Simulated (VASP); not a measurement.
Method: G0W0 on PBE orbitals, VASP's PBE PAW potentials (set 64) (plane waves; VASP 6.6.1).

Input for VASP

### POSCAR
```
BN
2.501640
  1.0000000000   0.0000000000   0.0000000000
 -0.5000000000   0.8660254873   0.0000000000
  0.0000000000   0.0000000000   2.9457955581
B N
2 2
direct
  0.6666670000   0.3333330000   0.7500000000
  0.3333330000   0.6666670000   0.2500000000
  0.0000000000   0.0000000000   0.7500000000
  0.0000000000   0.0000000000   0.2500000000
```

### INCAR
```
NBANDS=176
PREC=Normal
SYSTEM=BN
GGA=PE   # PBE
LREAL=.FALSE.   # projection in real space or not
LWAVE=.FALSE.
NELMGW=1
SIGMA=0.01
ISMEAR=0   # Gaussian
NOMEGA=64
ENCUT=500   # plane-wave cut-off (eV)
ENCUTGW=170
LASPH=.TRUE.   # aspherical one-centre terms
LSPECTRALGW=.TRUE.
LCHARG=.FALSE.
ALGO=EVGW0
NBANDSGW=16
```

KPOINTS:
```
Automatic mesh
0
Gamma
6 6 2
0 0 0
```

POTCAR, in this order: B_GW N_GW_new (PBE.64 set). Program: vasp_std. Read from the step before: WAVECAR, WAVEDER.

Output of the run:

### OUTCAR
```
 ion  position               nearest neighbor table
   1  0.667  0.333  0.750-   3 1.44   3 1.44   3 1.44
   2  0.333  0.667  0.250-   4 1.44   4 1.44   4 1.44
   3  0.000  0.000  0.750-   1 1.44   1 1.44   1 1.44
   4  0.000  0.000  0.250-   2 1.44   2 1.44   2 1.44
  LATTYP: Found a hexagonal cell.
 ALAT       =     2.5016400000
 C/A-ratio  =     2.9457955581
 Subroutine PRICEL returns:
 Original cell was already a primitive cell.
 Subroutine GETGRP returns: Found 24 space group operations
The static configuration has the point symmetry D_3d.
 The point group associated with its full space group is D_6h.
The dynamic configuration has the point symmetry D_3d.
 Subroutine INISYM returns: Found 24 space group operations
 Subroutine IBZKPT returns following result:
 Found     14 irreducible k-points:

 Following reciprocal coordinates:
            Coordinates               Weight
  0.000000  0.000000  0.000000      1.000000
  0.166667  0.000000  0.000000      6.000000
  0.333333 -0.000000  0.000000      6.000000
  0.500000  0.000000  0.000000      3.000000
  0.166667  0.166667  0.000000      6.000000
  0.333333  0.166667  0.000000     12.000000
  0.333333  0.333333  0.000000      2.000000
  0.000000  0.000000  0.500000      1.000000
  0.166667  0.000000  0.500000      6.000000
  0.333333 -0.000000  0.500000      6.000000
  0.500000  0.000000  0.500000      3.000000
  0.166667  0.166667  0.500000      6.000000
  0.333333  0.166667  0.500000     12.000000
  0.333333  0.333333  0.500000      2.000000
 Subroutine IBZKPT_HF returns following result:
   k-points           NKPTS =     14   k-points in BZ     NKDIM =     72   number of bands    NBANDS=    176
   number of dos      NEDOS =    301   number of ions     NIONS =      4
   total plane-waves  NPLWV =   7840
   dimension x,y,z NGX =    14 NGY =   14 NGZ =   40
   dimension x,y,z NGXF=    28 NGYF=   28 NGZF=   80
   ions per type =               2   2
   PREC   = normal    normal or accurate (medium, high low for compatibility)
   ISTART =      1    job   : 0-new  1-cont  2-samecut
   ICHARG =      0    charge: 1-file 2-atom 10-const
   ISPIN  =      1    spin polarized calculation?
   LNONCOLLINEAR =      F non collinear calculations
   LSORBIT =      F    spin-orbit coupling
   INIWAV =      1    electr: 0-lowe 1-rand  2-diag
   ENCUT  =  500.0 eV  36.75 Ry    6.06 a.u.   4.56  4.56 13.44*2*pi/ulx,y,z
   NELM   =     60;   NELMIN=  2; NELMDL=  0     # of ELM steps
   EDIFF  = 0.1E-03   stopping-criterion for ELM
   LREAL  =      F    real-space projection
   NLSPLINE    = F    spline interpolate recip. space projectors
   LMAXMIX     =    2 max onsite mixed and CHGCAR
   VOSKOWN=      0    Vosko Wilk Nusair interpolation
   EDIFFG = 0.1E-02   stopping-criterion for IOM
   NSW    =      0    number of steps for IOM
   NBLOCK =      1;   KBLOCK =      1    inner block; outer block
   IBRION =     -1    ionic relax: 0-MD 1-quasi-New 2-CG
   NFREE  =      0    steps in history (QN), initial steepest desc. (CG)
   ISIF   =      0    stress and relaxation
   ISYM   =      3    0-nonsym 1-usesym 2-fastsym
   TEIN   =    0.0    initial temperature
   TEBEG  =    0.0;   TEEND  =   0.0 temperature during run
   SMASS  =  -3.00    Nose mass-parameter (am)
   PSTRESS=    0.0 pullay stress
   NELECT =      16.0000    total number of electrons
   EFERMI =   0.00;   METHOD = LEGACY
   ISMEAR =     0;   SIGMA  =   0.01  broadening in eV -4-tet -1-fermi 0-gaus
   IALGO  =     38    algorithm
   LDIAG  =      T    sub-space diagonalisation (order eigenvalues)
   IMIX   =      4    mixing-type and parameters
     AMIX     =   0.40;   BMIX     =  1.00
     AMIX_MAG =   1.60;   BMIX_MAG =  1.00
     AMIN     =   0.10
...
```

File OSZICAR:
```
energies w=
    0.000    0.000    0.692    0.000    1.383    0.000    2.071    0.000
    2.754    0.000    3.431    0.000    4.102    0.000    4.765    0.000
    5.419    0.000    6.065    0.000    6.701    0.000    7.329    0.000
    7.948    0.000    8.559    0.000    9.162    0.000    9.759    0.000
   10.349    0.000   10.933    0.000   11.514    0.000   12.091    0.000
   12.666    0.000   13.240    0.000   13.814    0.000   14.390    0.000
   14.969    0.000   15.553    0.000   16.143    0.000   16.740    0.000
   17.348    0.000   17.967    0.000   18.600    0.000   19.250    0.000
   19.918    0.000   20.608    0.000   21.322    0.000   22.065    0.000
   22.840    0.000   23.653    0.000   24.507    0.000   25.409    0.000
   26.367    0.000   27.387    0.000   28.479    0.000   29.654    0.000
   30.927    0.000   32.311    0.000   33.828    0.000   35.499    0.000
   37.354    0.000   39.428    0.000   41.768    0.000   44.432    0.000
   47.496    0.000   51.061    0.000   55.265    0.000   60.299    0.000
   66.434    0.000   74.079    0.000   83.860    0.000   96.810    0.000
  114.740    0.000  141.164    0.000  183.897    0.000  264.558    0.000
NQ=   1    0.0000    0.0000    0.0000,
 performed        272000 updates of chi_q(r,r)
NQ=   2    0.1667    0.0000    0.0000,
 performed        803000 updates of chi_q(r,r)
NQ=   3    0.3333   -0.0000    0.0000,
 performed       1334000 updates of chi_q(r,r)
NQ=   4    0.5000    0.0000    0.0000,
 performed       1719000 updates of chi_q(r,r)
NQ=   5    0.1667    0.1667    0.0000,
 performed       2250000 updates of chi_q(r,r)
NQ=   6    0.3333    0.1667    0.0000,
 performed       2849000 updates of chi_q(r,r)
NQ=   7    0.3333    0.3333    0.0000,
 performed       3177000 updates of chi_q(r,r)
NQ=   8    0.0000    0.0000    0.5000,
 performed       3449000 updates of chi_q(r,r)
NQ=   9    0.1667    0.0000    0.5000,
 performed       3980000 updates of chi_q(r,r)
NQ=  10    0.3333   -0.0000    0.5000,
 performed       4511000 updates of chi_q(r,r)
NQ=  11    0.5000    0.0000    0.5000,
 performed       4896000 updates of chi_q(r,r)
NQ=  12    0.1667    0.1667    0.5000,
 performed       5427000 updates of chi_q(r,r)
NQ=  13    0.3333    0.1667    0.5000,
 performed       6026000 updates of chi_q(r,r)
NQ=  14    0.3333    0.3333    0.5000,
 performed       6354000 updates of chi_q(r,r)
 resolving degeneracies of screened two electron integrals
```

File OUTCAR:
```


 k-point   1 :       0.0000    0.0000    0.0000
  band No.  KS-energies  QP-energies   sigma(KS)   V_xc(KS)     V^pw_x(r,r')   Z            occupation Imag(sigma)

      1     -15.4789     -17.4648     -18.7489     -16.0242     -26.6816       0.7288       2.0000       1.2518
      2     -15.3524     -17.3148     -18.9069     -16.2010     -26.8248       0.7252       2.0000       1.2177
      3      -3.5740      -5.0500     -14.4590     -12.4186     -18.1634       0.7234       2.0000       0.2708
      4      -2.3356      -3.7002     -15.8480     -13.9786     -19.2693       0.7300       2.0000       0.1799
      5       0.9319      -0.3929     -19.8360     -18.1723     -22.6362       0.7962       2.0000       0.0758
      6       0.9319      -0.3929     -19.8360     -18.1723     -22.6362       0.7962       2.0000       0.0758
      7       0.9424      -0.3807     -19.8459     -18.1851     -22.6461       0.7967       2.0000       0.0758
      8       0.9424      -0.3807     -19.8459     -18.1851     -22.6461       0.7967       2.0000       0.0758
      9       7.0053       7.2505      -7.1028      -7.3931      -3.5490       0.8446       0.0000      -0.0653
     10      11.3271      12.1232     -10.1585     -11.1676      -5.7240       0.7889       0.0000      -0.1170
     11      13.8469      14.9804     -12.0185     -13.4829      -6.6703       0.7740       0.0000      -0.1799
     12      13.8626      15.6178     -12.0820     -14.2488      -7.2437       0.8100       0.0000      -0.0892
     13      13.8626      15.6178     -12.0820     -14.2488      -7.2437       0.8100       0.0000      -0.0892
     14      13.9238      15.6932     -12.1263     -14.3117      -7.2707       0.8097       0.0000      -0.0895
     15      13.9238      15.6932     -12.1263     -14.3117      -7.2707       0.8097       0.0000      -0.0895
     16      15.2941      16.6292     -13.4043     -15.2465      -6.4645       0.7247       0.0000      -0.6183

 k-point   2 :       0.1667    0.0000    0.0000
  band No.  KS-energies  QP-energies   sigma(KS)   V_xc(KS)     V^pw_x(r,r')   Z            occupation Imag(sigma)

      1     -14.9461     -16.9202     -18.8689     -16.1600     -26.6418       0.7287       2.0000       1.2059
      2     -14.8282     -16.7862     -19.0158     -16.3266     -26.7776       0.7281       2.0000       1.1768
      3      -2.8395      -4.3020     -14.6220     -12.6182     -18.0496       0.7298       2.0000       0.2151
      4      -1.6549      -3.0053     -15.9851     -14.1626     -19.1593       0.7410       2.0000       0.1537
      5      -1.0618      -2.5402     -19.2270     -17.3315     -22.4399       0.7799       2.0000       0.0980
      6      -1.0123      -2.4865     -19.3081     -17.4193     -22.5249       0.7805       2.0000       0.0976
      7       0.0384      -1.3362     -19.5161     -17.7730     -22.4879       0.7886       2.0000       0.0833
      8       0.0545      -1.3186     -19.5346     -17.7955     -22.5054       0.7895       2.0000       0.0832
      9       7.9090       8.1840      -7.1545      -7.4816      -3.5324       0.8409       0.0000      -0.0687
     10      11.2044      12.1470     -11.0918     -12.3054      -6.5133       0.7767       0.0000      -0.1280
     11      13.3209      14.7943     -11.8895     -13.7242      -7.0022       0.8031       0.0000      -0.1011
     12      13.5692      15.0977     -11.7337     -13.6205      -6.9707       0.8101       0.0000      -0.0890
     13      13.6858      14.9704     -12.8567     -14.6246      -6.5560       0.7266       0.0000      -0.3990
     14      15.5365      16.8291     -12.1137     -13.7674      -6.6636       0.7816       0.0000      -0.2490
     15      16.0717      17.8700     -12.4823     -14.7595      -7.1665       0.7897       0.0000      -0.1313
     16      16.1367      17.9458     -12.5298     -14.8273      -7.1923       0.7874       0.0000      -0.1320

 k-point   3 :       0.3333   -0.0000    0.0000
  band No.  KS-energies  QP-energies   sigma(KS)   V_xc(KS)     V^pw_x(r,r')   Z            occupation Imag(sigma)

      1     -13.5126     -15.4523     -19.2382     -16.6333     -26.6565       0.7447       2.0000       1.1032
      2     -13.4197     -15.3428     -19.3556     -16.7673     -26.7670       0.7430       2.0000       1.0816
      3      -4.6541      -6.2884     -18.3701     -16.1536     -22.5505       0.7373       2.0000       0.1909
      4      -4.5682      -6.1991     -18.4828     -16.2754     -22.6520       0.7388       2.0000       0.1863
      5      -1.3232      -2.7782     -19.2091     -17.3405     -22.5092       0.7786       2.0000       0.0977
      6      -1.3018      -2.7541     -19.2333     -17.3697     -22.5308       0.7793       2.0000       0.0974
      7      -0.7998      -2.1935     -15.2551     -13.4227     -17.9544       0.7606       2.0000       0.1248
      8       0.1821      -1.0658     -16.4954     -14.8642     -19.0451       0.7650       2.0000       0.1033
      9       8.8981       9.8979     -11.1587     -12.4203      -6.8926       0.7925       0.0000      -0.0945
     10      10.1159      10.5698      -7.7358      -8.2840      -3.7748       0.8279       0.0000      -0.0833
     11      10.1881      11.3914     -11.6874     -13.2551      -6.6939       0.7675       0.0000      -0.1348
     12      12.6468      13.9513     -11.6634     -13.2870      -6.8374       0.8035       0.0000      -0.0954
     13      13.3125      14.4675     -10.8213     -12.2420      -6.1838       0.8130       0.0000      -0.0930
     14      15.9036      16.4331      -7.5718      -8.2184      -2.5612       0.8191       0.0000      -0.3222
     15      18.2270      19.3993     -11.2352     -12.7260      -5.5979       0.7864       0.0000      -0.3972
     16      19.2453      20.2374     -10.4336     -11.7052      -4.7989       0.7801       0.0000      -0.3859

 k-point   4 :       0.5000    0.0000    0.0000
  band No.  KS-energies  QP-energies   sigma(KS)   V_xc(KS)     V^pw_x(r,r')   Z            occupation Imag(sigma)

      1     -12.3503     -14.3542     -19.8211     -17.2711     -26.9632       0.7859       2.0000       1.0430
      2     -12.2853     -14.2777     -19.8933     -17.3580     -27.0318       0.7859       2.0000       1.0342
      3      -6.6902      -8.3999     -17.6571     -15.2861     -22.3577       0.7211       2.0000       0.2894
      4      -6.5748      -8.2831     -17.8125     -15.4525     -22.4957       0.7238       2.0000       0.2791
      5      -1.8778      -3.3615     -19.1216     -17.2038     -22.5675       0.7736       2.0000       0.1040
      6      -1.8551      -3.3360     -19.1472     -17.2348     -22.5900       0.7743       2.0000       0.1037
      7       1.0611      -0.1854     -16.6557     -15.0503     -18.9841       0.7764       2.0000       0.0849
      8       1.6812       0.5683     -17.3086     -15.8792     -19.4930       0.7786       2.0000       0.0767
      9       6.3868       7.1344      -9.5310     -10.4435      -5.7353       0.8193       0.0000      -0.0653
     10       7.9009       8.9445     -10.4746     -11.7791      -6.0708       0.8000       0.0000      -0.0834
     11      11.7458      12.7769     -10.6994     -11.9708      -6.1315       0.8110       0.0000      -0.0899
     12      12.3329      13.5320     -11.3741     -12.8698      -6.5463       0.8016       0.0000      -0.0988
     13      14.5251      14.9634      -7.9246      -8.4675      -3.4714       0.8072       0.0000      -0.1667
     14      15.6921      16.2671      -7.3308      -8.0252      -3.0762       0.8281       0.0000      -0.1417
     15      17.0042      17.5506      -8.0449      -8.7105      -3.1782       0.8208       0.0000      -0.3409
     16      18.7331      19.4333      -8.0898      -8.9549      -2.4187       0.8094       0.0000      -0.5374

 k-point   5 :       0.1667    0.1667    0.0000
  band No.  KS-energies  QP-energies   sigma(KS)   V_xc(KS)     V^pw_x(r,r')   Z            occupation Imag(sigma)

      1     -13.9495     -15.9454     -19.1131     -16.4632     -26.6232       0.7532       2.0000       1.1500
      2     -13.8482     -15.8258     -19.2390     -16.6088     -26.7431       0.7519       2.0000       1.1256
      3      -3.2832      -4.8695     -18.8188     -16.7149     -22.6406       0.7540       2.0000       0.1424
      4      -3.2130      -4.7951     -18.9143     -16.8191     -22.7306       0.7551       2.0000       0.1405
      5      -1.6702      -3.1620     -18.8885     -16.9664     -22.1980       0.7761       2.0000       0.1038
      6      -1.6374      -3.1264     -18.9302     -17.0160     -22.2373       0.7778       2.0000       0.1034
      7      -1.4387      -2.8662     -15.0075     -13.1080     -17.9221       0.7515       2.0000       0.1471
      8      -0.3786      -1.6688     -16.3022     -14.6028     -19.0320       0.7592       2.0000       0.1167
      9       9.5684       9.8943      -7.2023      -7.5936      -3.4018       0.8328       0.0000      -0.0790
     10      10.0165      11.1010     -11.7549     -13.1528      -7.2011       0.7758       0.0000      -0.1165
     11      11.2282      12.4552     -12.0356     -13.6819      -6.6492       0.7453       0.0000      -0.1800
     12      14.5954      16.0448     -11.8390     -13.6418      -6.9701       0.8040       0.0000      -0.1063
     13      14.8190      16.3373     -12.0035     -13.8986      -7.0669       0.8012       0.0000      -0.1067
     14      15.3727      16.6898     -12.3096     -14.0208      -6.6607       0.7697       0.0000      -0.2322
     15      15.7300      16.3387      -7.6498      -8.3854      -2.4154       0.8274       0.0000      -0.3756
     16      16.9570      18.3784     -12.2062     -14.0629      -6.4787       0.7655       0.0000      -0.2019

 k-point   6 :       0.3333    0.1667    0.0000
  band No.  KS-energies  QP-energies   sigma(KS)   V_xc(KS)     V^pw_x(r,r')   Z            occupation Imag(sigma)

      1     -12.4456     -14.4321     -19.6930     -17.1560     -26.8711       0.7830       2.0000       1.0491
      2     -12.3751     -14.3460     -19.7775     -17.2556     -26.9527       0.7815       2.0000       1.0365
      3      -5.8530      -7.5109     -17.9571     -15.6754     -22.4377       0.7266       2.0000       0.2397
      4      -5.7552      -7.4164     -18.0849     -15.8140     -22.5503       0.7315       2.0000       0.2327
      5      -3.0691      -4.6484     -18.6275     -16.5537     -22.3108       0.7615       2.0000       0.1277
...
```
(Selected blocks of OUTCAR.)

The mesh is coarse and the basis finite, so the quasiparticle values are not converged.

The structure comes from a computed database's BN entry (P6_3/mmc). It is layered BN with N directly above N, not the stacking of ordinary hexagonal BN, which has the same space group but B above N. The cell was not relaxed at this level. The k-mesh is coarse (spacing up to 0.48 per Å, 2π included), so the numbers may not be converged in it.
